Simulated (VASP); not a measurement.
These are PBE GGA, VASP's PBE PAW potentials (set 64) (plane waves; VASP) values and carry that method's errors.

VASP ran on this input.

### INCAR
```
LWAVE = .False.
ISIF = 3   # ions, shape and volume
LCHARG = .False.
NSW = 40   # most ionic steps
GGA = PE   # PBE
ISMEAR = 1   # Methfessel-Paxton
ENCUT = 620   # plane-wave cut-off (eV)
NELM = 100   # most electronic steps
EDIFFG = -0.02   # ionic stop
LASPH = .True.   # aspherical one-centre terms
EDIFF = 1E-6   # SCF stop (eV)
SIGMA = 0.1
PREC = Accurate
SYSTEM = AlB2
LREAL = .False.   # projection in real space or not
IBRION = 2
ALGO = Normal
```

**KPOINTS**
```
Automatic mesh
0
Gamma
12 12 9
0 0 0
```

**POSCAR**
```
AlB2
1.0
  1.5031607221  -2.6035502789   0.0000000000
  1.5031607221   2.6035502789   0.0000000000
  0.0000000000   0.0000000000   3.2922172012
Al B
1 2
Cartesian
  0.0000000000   0.0000000000   0.0000000000
  1.5031607221   0.8678518287   1.6461086006
  1.5031607221  -0.8678518287   1.6461086006
```

POTCAR, in this order: Al B (PBE.64 set). Program: vasp_std.

What will the output report for the number of irreducible k-points (NKPTS), largest plane-wave count, number of space-group operations, FFT grid (NGX, NGY, NGZ)?

```json
{
  "number of irreducible k-points (NKPTS)": "95",
  "largest_plane_wave_count": "921",
  "number_of_space_group_operations": "24",
  "FFT grid (NGX, NGY, NGZ)": "24 × 24 × 28"
}
```

The compound is AlB2 in the AlB2 type structure. It was relaxed first. The electron count is odd and the run is not spin-polarised, which forces a metal.
